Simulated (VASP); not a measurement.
OSZICAR of a VASP run on Li2S (antifluorite):

### OSZICAR
```
       N       E                     dE             d eps       ncg     rms          rms(c)
DAV:   1     0.378821453338E+02    0.37882E+02   -0.57094E+03   580   0.115E+03
DAV:   2    -0.739065685019E+01   -0.45273E+02   -0.43540E+02   748   0.199E+02
DAV:   3    -0.130772569639E+02   -0.56866E+01   -0.56686E+01   966   0.571E+01
DAV:   4    -0.133458455570E+02   -0.26859E+00   -0.26839E+00   890   0.133E+01
DAV:   5    -0.133513102936E+02   -0.54647E-02   -0.54642E-02   852   0.175E+00    0.404E+00
DAV:   6    -0.130493325629E+02    0.30198E+00   -0.63367E-01   616   0.355E+00    0.302E+00
DAV:   7    -0.130163154428E+02    0.33017E-01   -0.17611E-01   838   0.197E+00    0.171E+00
DAV:   8    -0.130150679494E+02    0.12475E-02   -0.20977E-02   716   0.106E+00    0.524E-01
DAV:   9    -0.130145608406E+02    0.50711E-03   -0.18995E-03   756   0.236E-01    0.204E-01
DAV:  10    -0.130146482777E+02   -0.87437E-04   -0.17536E-04   696   0.962E-02    0.572E-02
DAV:  11    -0.130146490206E+02   -0.74288E-06   -0.87565E-06   872   0.275E-02    0.222E-02
DAV:  12    -0.130146491819E+02   -0.16125E-06   -0.22078E-06   692   0.929E-03    0.136E-02
DAV:  13    -0.130146490815E+02    0.10038E-06   -0.33145E-07   710   0.454E-03    0.237E-03
DAV:  14    -0.130146490778E+02    0.37310E-08   -0.10944E-08   348   0.109E-03
   1 F= -.13014649E+02 E0= -.13014649E+02  d E =0.000000E+00
```

Which electronic solver shows in the log?

It is blocked Davidson (ALGO = Normal, or the opening steps of other solvers). The INCAR had ALGO = Normal.

Can the final energy be trusted as converged?

The calculation finished and met its thresholds. It stopped with EDIFF = 1E-7, NELM = 100 (LDA (Ceperley-Alder, Perdew-Zunger), plane waves, VASP's LDA PAW potentials (set 64)).

The compound is Li2S in the antifluorite structure. It was relaxed first, which changed the volume by -8 %.
